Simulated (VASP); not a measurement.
Level of theory: PBE GGA, VASP's PBE PAW potentials (set 64) (plane waves; VASP).

A VASP calculation is set up with these files.

### INCAR
```
ALGO=Normal
EDIFF=1E-6
ENCUT=320
GGA=PE
ISIF=2
ISMEAR=1
LASPH=.True.
LCHARG=.False.
LMAXMIX=6
LREAL=.False.
LWAVE=.False.
NELM=100
PREC=Accurate
SIGMA=0.272
SYSTEM=HfSiO4
```

KPOINTS:
```
Regular mesh
0
G
  6 6 6
0 0 0
```

POSCAR:
```
HfSiO4
1
   -3.3025860000     3.3025860000     3.0058050000
    3.3025860000    -3.3025860000     3.0058050000
    3.3025860000     3.3025860000    -3.0058050000
Hf Si O
2 2 8
Direct
  0.0000000000   0.0000000000   0.0000000000
  0.7500000000   0.2500000000   0.5000000000
  0.2500000000   0.7500000000   0.5000000000
  0.5000000000   0.5000000000   0.0000000000
  0.1340900000   0.3192000000   0.8148900000
  0.0692000000   0.7543100000   0.6851100000
  0.5043100000   0.3192000000   0.1851100000
  0.0692000000   0.3840900000   0.3148900000
  0.6159100000   0.9308000000   0.6851100000
  0.6808000000   0.8659100000   0.1851100000
  0.2456900000   0.9308000000   0.3148900000
  0.6808000000   0.4956900000   0.8148900000
```

POTCAR, in this order: Hf_pv Si O (PBE.64 set). Program: vasp_std.

The run wrote:

OUTCAR:
```
 ion  position               nearest neighbor table
   1  0.000  0.000  0.000-   8 2.12   9 2.12   6 2.12  11 2.12   7 2.28  12 2.28   5 2.28  10 2.28
                             4 3.01   4 3.01   2 3.63   2 3.63   2 3.63   2 3.63
   2  0.750  0.250  0.500-   5 2.12  10 2.12   7 2.12  12 2.12   6 2.28  11 2.28   9 2.28   8 2.28
                             3 3.01   3 3.01   1 3.63   1 3.63   1 3.63   1 3.63
   3  0.250  0.750  0.500-   6 1.64  11 1.64   9 1.64   8 1.64   2 3.01   2 3.01
   4  0.500  0.500  0.000-   7 1.64  12 1.64  10 1.64   5 1.64   1 3.01   1 3.01
   5  0.134  0.319  0.815-   4 1.64   2 2.12   1 2.28
   6  0.069  0.754  0.685-   3 1.64   1 2.12   2 2.28
   7  0.504  0.319  0.185-   4 1.64   2 2.12   1 2.28
   8  0.069  0.384  0.315-   3 1.64   1 2.12   2 2.28
   9  0.616  0.931  0.685-   3 1.64   1 2.12   2 2.28
  10  0.681  0.866  0.185-   4 1.64   2 2.12   1 2.28
  11  0.246  0.931  0.315-   3 1.64   1 2.12   2 2.28
  12  0.681  0.496  0.815-   4 1.64   2 2.12   1 2.28
  LATTYP: Found a body centered tetragonal cell.
 ALAT       =     6.6051720000
 C/A-ratio  =     0.9101367837
 Subroutine PRICEL returns:
 Original cell was already a primitive cell.
 Subroutine GETGRP returns: Found 16 space group operations
The static configuration has the point symmetry D_2d.
 The point group associated with its full space group is D_4h.
The dynamic configuration has the point symmetry D_2d.
 Subroutine INISYM returns: Found 16 space group operations
 Subroutine IBZKPT returns following result:
 Found     30 irreducible k-points:

 Following reciprocal coordinates:
            Coordinates               Weight
  0.000000  0.000000  0.000000      1.000000
  0.166667  0.000000  0.000000      8.000000
  0.333333  0.000000 -0.000000      8.000000
  0.500000  0.000000 -0.000000      4.000000
  0.166667  0.166667  0.000000      8.000000
  0.333333  0.166667 -0.000000     16.000000
  0.500000  0.166667 -0.000000     16.000000
 -0.333333  0.166667 -0.000000     16.000000
 -0.166667  0.166667  0.000000      4.000000
  0.333333  0.333333 -0.000000      8.000000
  0.500000  0.333333 -0.000000     16.000000
 -0.333333  0.333333  0.000000      4.000000
  0.500000  0.500000 -0.000000      2.000000
  0.166667  0.166667  0.166667      8.000000
  0.333333  0.166667  0.166667      8.000000
 -0.166667  0.166667  0.166667      4.000000
  0.333333  0.333333  0.166667      4.000000
 -0.333333  0.333333  0.166667      8.000000
 -0.166667  0.333333  0.166667      8.000000
  0.500000  0.500000  0.166667      4.000000
 -0.333333  0.500000  0.166667     16.000000
 -0.166667  0.500000  0.166667      8.000000
 -0.333333 -0.333333  0.166667      8.000000
 -0.166667 -0.333333  0.166667      8.000000
 -0.166667 -0.166667  0.166667      2.000000
 -0.333333  0.333333  0.333333      4.000000
  0.500000  0.500000  0.333333      4.000000
 -0.333333  0.500000  0.333333      8.000000
 -0.333333 -0.333333  0.333333      2.000000
  0.500000  0.500000  0.500000      1.000000
   k-points           NKPTS =     30   k-points in BZ     NKDIM =     30   number of bands    NBANDS=     45
   number of dos      NEDOS =    301   number of ions     NIONS =     12
   total plane-waves  NPLWV =  32768
   dimension x,y,z NGX =    32 NGY =   32 NGZ =   32
   dimension x,y,z NGXF=    64 NGYF=   64 NGZF=   64
   ions per type =               2   2   8
   PREC   = accura    normal or accurate (medium, high low for compatibility)
   ISTART =      0    job   : 0-new  1-cont  2-samecut
   ICHARG =      2    charge: 1-file 2-atom 10-const
   ISPIN  =      1    spin polarized calculation?
   LNONCOLLINEAR =      F non collinear calculations
   LSORBIT =      F    spin-orbit coupling
   INIWAV =      1    electr: 0-lowe 1-rand  2-diag
   ENCUT  =  320.0 eV  23.52 Ry    4.85 a.u.   8.10  8.10  8.10*2*pi/ulx,y,z
   NELM   =    100;   NELMIN=  2; NELMDL= -5     # of ELM steps
...
```

OSZICAR:
```
       N       E                     dE             d eps       ncg     rms          rms(c)
DAV:   1     0.379648660455E+03    0.37965E+03   -0.33099E+04  2804   0.113E+03
DAV:   2    -0.101995422688E+03   -0.48164E+03   -0.47266E+03  3345   0.327E+02
DAV:   3    -0.124281689426E+03   -0.22286E+02   -0.22239E+02  3168   0.749E+01
DAV:   4    -0.124572981526E+03   -0.29129E+00   -0.29084E+00  3432   0.893E+00
DAV:   5    -0.124577808893E+03   -0.48274E-02   -0.48249E-02  3297   0.103E+00    0.714E+01
DAV:   6    -0.109771538346E+03    0.14806E+02   -0.64618E+01  3238   0.352E+01    0.578E+01
DAV:   7    -0.109613020511E+03    0.15852E+00   -0.40027E+00  3408   0.885E+00    0.375E+01
DAV:   8    -0.109605765121E+03    0.72554E-02   -0.56870E-01  3283   0.412E+00    0.821E+00
DAV:   9    -0.109569643045E+03    0.36122E-01   -0.19186E-01  3177   0.205E+00    0.203E+00
DAV:  10    -0.109569471314E+03    0.17173E-03   -0.10299E-02  3515   0.541E-01    0.269E-01
DAV:  11    -0.109569439976E+03    0.31338E-04   -0.81376E-04  3283   0.146E-01    0.135E-01
DAV:  12    -0.109569492838E+03   -0.52862E-04   -0.84483E-05  3483   0.426E-02    0.117E-01
DAV:  13    -0.109569538879E+03   -0.46040E-04   -0.48979E-05  3120   0.382E-02    0.187E-02
DAV:  14    -0.109569538692E+03    0.18628E-06   -0.20697E-06  2680   0.746E-03
   1 F= -.10956954E+03 E0= -.10957903E+03  d E =0.284857E-01
```

**OUTCAR**
```
------------------------ aborting loop because EDIFF is reached ----------------------------------------
  FORCE on cell =-STRESS in cart. coord.  units (eV):
  Direction    XX          YY          ZZ          XY          YZ          ZX
  --------------------------------------------------------------------------------------
  Total      -25.5617275    -25.5617275    -25.6939245      0.0000000      0.0000000      0.0000000
  in kB     -312.2998090   -312.2998090   -313.9149220      0.0000000      0.0000000      0.0000000
  external PRESSURE =    -312.8381800 kB  Pullay stress =       0.0000000 kB
  volume of cell :      131.14
      direct lattice vectors                 reciprocal lattice vectors
    -3.302586000  3.302586000  3.005805000     0.000000000  0.151396512  0.166344789
     3.302586000 -3.302586000  3.005805000     0.151396512  0.000000000  0.166344789
     3.302586000  3.302586000 -3.005805000     0.151396512  0.151396512  0.000000000
 POSITION                                       TOTAL-FORCE (eV/Angst)
 -----------------------------------------------------------------------------------
      0.00000      0.00000      0.00000         0.000000     -0.000000     -0.000000
      0.00000      3.30259      1.50290         0.000000     -0.000000     -0.000000
      3.30259      0.00000      1.50290         0.000000     -0.000000     -0.000000
      0.00000      0.00000      3.00581         0.000000     -0.000000     -0.000000
      3.30259      2.07990     -1.08690         0.000000      0.022547     -0.098698
      4.52527      0.00000      0.41600        -0.022547      0.000000     -0.098698
      0.00000      1.22268      1.91891         0.000000     -0.022547     -0.098698
      2.07990      0.00000      0.41600         0.022547      0.000000     -0.098698
      3.30259      1.22268      2.58980        -0.000000     -0.022547      0.098698
      1.22268      0.00000      4.09270        -0.022547     -0.000000      0.098698
      3.30259     -1.22268      2.58980        -0.000000      0.022547      0.098698
      2.07990      3.30259      1.08690         0.022547     -0.000000      0.098698
 -----------------------------------------------------------------------------------
    total drift:                               -0.000000     -0.000000      0.000000
  FREE ENERGIE OF THE ION-ELECTRON SYSTEM (eV)
  ---------------------------------------------------
  free  energy   TOTEN  =      -109.5695386923 eV

  energy  without entropy=     -109.5980244406  energy(sigma->0) =     -109.57903394
```
(Selected blocks of OUTCAR.)

At this cut-off the stress carries a Pulay error, which pulls relaxed volumes low. HfSiO4 is an insulator, and ISMEAR = 1 with this wide smearing leaves its top valence states partly filled: the gap between the free energy and the energy without entropy is an artefact of the smearing. Fixed occupations or a narrow Gaussian smearing suit it better.

The structure comes from a computed database's HfSiO4 entry; how it stands against other phases isn't given here. The cell was not relaxed at this level. The run is one of a series of settings (ENCUT = 320, ISMEAR = 1, SIGMA = 0.272, KPOINTS 6×6×6 Γ-centred mesh against the base run), some of them coarse on purpose.
